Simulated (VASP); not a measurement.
A convergence study with VASP on Eu (bcc): one setting is varied, all else stays as given below, so the limit is that of these other settings. The cell's lengths are 1 % over those of the tabulated start, so it is off equilibrium.

```
Eu
1.0
   -2.31290     2.31290     2.31290
    2.31290    -2.31290     2.31290
    2.31290     2.31290    -2.31290
Eu
1
Direct
  0.00000   0.00000   0.00000
```

Computed with PBE GGA, VASP's PBE PAW potentials (set 64) (plane waves; VASP 6.6.1). The tightest run used: 1000 eV cut-off, 13×13×13 Γ-centred mesh, first-order Methfessel-Paxton smearing of 0.10 eV, potentials Eu_2.

The 4f electrons are frozen in the core of the lanthanide potential, so the 4f levels and their magnetism are missing.

### Question
The settings run are ENCUT = 150; ENCUT = 200; ENCUT = 250; ENCUT = 300; ENCUT = 350; ENCUT = 400; ENCUT = 450; ENCUT = 500; ENCUT = 550; ENCUT = 600; ENCUT = 650; ENCUT = 700; ENCUT = 750; ENCUT = 800; ENCUT = 850; ENCUT = 1000. From which on does the energy per atom stay within 0.001 eV/atom of the tightest run?

### Answer
From ENCUT = 250 on: it is off by 0.0005 there and by no more than 0.001 in any finer run, while ENCUT = 200 is off by 0.0013.
| setting | E (eV/atom) | pressure (GPa) | plane waves | difference judged (eV/atom) |
|---|---|---|---|---|
| ENCUT = 150 | -1.8310 | -1.41 | 228 | 0.0068 |
| ENCUT = 200 | -1.8366 | -1.23 | 330 | 0.0013 |
| ENCUT = 250 | -1.8374 | -1.24 | 458 | 0.0005 |
| ENCUT = 300 | -1.8377 | -1.23 | 603 | 0.0002 |
| ENCUT = 350 | -1.8378 | -1.23 | 748 | 0.0001 |
| ENCUT = 400 | -1.8379 | -1.23 | 935 | 0.0000 |
| ENCUT = 450 | -1.8379 | -1.23 | 1094 | 0.0001 |
| ENCUT = 500 | -1.8379 | -1.23 | 1270 | 0.0001 |
| ENCUT = 550 | -1.8379 | -1.23 | 1481 | 0.0000 |
| ENCUT = 600 | -1.8379 | -1.23 | 1674 | 0.0000 |
| ENCUT = 650 | -1.8379 | -1.23 | 1894 | 0.0000 |
| ENCUT = 700 | -1.8379 | -1.23 | 2106 | 0.0000 |
| ENCUT = 750 | -1.8379 | -1.23 | 2338 | 0.0000 |
| ENCUT = 800 | -1.8379 | -1.23 | 2555 | 0.0000 |
| ENCUT = 850 | -1.8379 | -1.23 | 2808 | 0.0000 |
| ENCUT = 1000 | -1.8379 | -1.23 | 3575 | 0.0000 |

Left out are rungs that failed or repeat a setting and relaxations that didn't move; long series are thinned to 24 rows.

The compound is Eu in the bcc structure. The cell was not relaxed at this level.
